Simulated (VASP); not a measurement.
Ga on the Si site in a 216-atom supercell of Si (diamond). The numbers are results of PBE GGA, VASP's PBE PAW potentials (set 64) (plane waves; VASP 6.6.1), not measurements. Numerical set-up: PREC = Normal, LREAL = Auto, EDIFF = 1E-5, 400 eV cut-off, 1×1×1 Γ-centred mesh, Gaussian smearing of 0.050 eV, potentials Si Ga.

The supercell is sampled at Γ alone, which is coarse: total energies, pressure and levels can be off, energies of defects by several tenths of an eV.

The cell is small, and no image-charge or alignment corrections are applied, so charged states are rough. Cells without a magnetic element ran without spin where the electron count is even or the host is a metal, so triplet states are missed.

| charge q | E(defect, q) − E(host) (eV) |
|---|---|
| +1 | -2.393 |
| 0 | 3.268 |

In the host supercell the valence-band maximum lies at 5.628 eV and the gap is 0.75 eV.

Task: With the elements' solids or diatomic molecules as reservoirs, the host's own from the same supercell (μ(Ga) = -2.911 eV, μ(Si) = -5.411 eV), what is the formation energy of the neutral defect?

Result: E_f = 3.268 − (-2.911) + (-5.411) = 0.77 eV.

Task: Where do the levels between neighbouring charge states lie, counted from the valence-band maximum?

Result: With ε(q/q−1) = E(q−1) − E(q) − E_VBM: ε(+1/0) = 0.03 eV, at or beyond a band edge, where the carrier sits in the host's band. Further states are not part of this set, so this doesn't settle which are stable.

Runs of the series that failed, ran out of time, didn't relax or are held back are left out.

The neutral defect ran spin-polarised with one unpaired electron held fixed, the +1 state without spin.
